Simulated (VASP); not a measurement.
A convergence study with VASP on CuZn (CsCl type): one setting is varied, all else stays as given below, so the limit is that of these other settings. Each run relaxes cell and ions from the cell shown.

```yaml
crystal:
  lattice:
    - [2.95000, 0.00000, 0.00000]
    - [0.00000, 2.95000, 0.00000]
    - [0.00000, 0.00000, 2.95000]
  atoms:
    - { symbol: Zn, position: [0.50000, 0.50000, 0.50000] }
    - { symbol: Cu, position: [0.00000, 0.00000, 0.00000] }
```

Method: PBE GGA, VASP's PBE PAW potentials (set 64) (plane waves; VASP). The tightest run used: 550 eV cut-off, 17×17×17 Γ-centred mesh, first-order Methfessel-Paxton smearing of 0.10 eV, potentials Zn Cu.

Q: The settings run are 2×2×2 mesh; 3×3×3 mesh; 4×4×4 mesh; 5×5×5 mesh; 6×6×6 mesh; 7×7×7 mesh; 8×8×8 mesh; 9×9×9 mesh; 11×11×11 mesh; 12×12×12 mesh; 13×13×13 mesh; 14×14×14 mesh; 15×15×15 mesh; 16×16×16 mesh; 17×17×17 mesh. From which on does the relaxed volume stay within 0.1 Å³/atom of the tightest run?

A: From 5×5×5 mesh on: it is off by 0.084 there and by no more than 0.1 in any finer run, while 4×4×4 mesh is off by 0.103.
| setting | relaxed volume (Å³/atom) | E (eV/atom) | irreducible k-points | difference judged (Å³/atom) |
|---|---|---|---|---|
| 2×2×2 mesh | 12.663 | -2.4147 | 4 | 0.413 |
| 3×3×3 mesh | 13.125 | -2.3204 | 4 | 0.049 |
| 4×4×4 mesh | 12.973 | -2.5282 | 10 | 0.103 |
| 5×5×5 mesh | 13.160 | -2.5120 | 10 | 0.084 |
| 6×6×6 mesh | 13.173 | -2.4662 | 20 | 0.097 |
| 7×7×7 mesh | 13.062 | -2.5146 | 20 | 0.014 |
| 8×8×8 mesh | 13.120 | -2.5125 | 35 | 0.043 |
| 9×9×9 mesh | 13.101 | -2.5004 | 35 | 0.025 |
| 11×11×11 mesh | 13.058 | -2.5087 | 56 | 0.018 |
| 12×12×12 mesh | 13.097 | -2.5053 | 84 | 0.021 |
| 13×13×13 mesh | 13.085 | -2.5049 | 84 | 0.009 |
| 14×14×14 mesh | 13.070 | -2.5084 | 120 | 0.006 |
| 15×15×15 mesh | 13.083 | -2.5076 | 120 | 0.007 |
| 16×16×16 mesh | 13.076 | -2.5057 | 165 | 0.001 |
| 17×17×17 mesh | 13.076 | -2.5055 | 165 | 0.000 |

The compound is CuZn in the CsCl type structure. The electron count is odd and the run is not spin-polarised, which forces a metal.
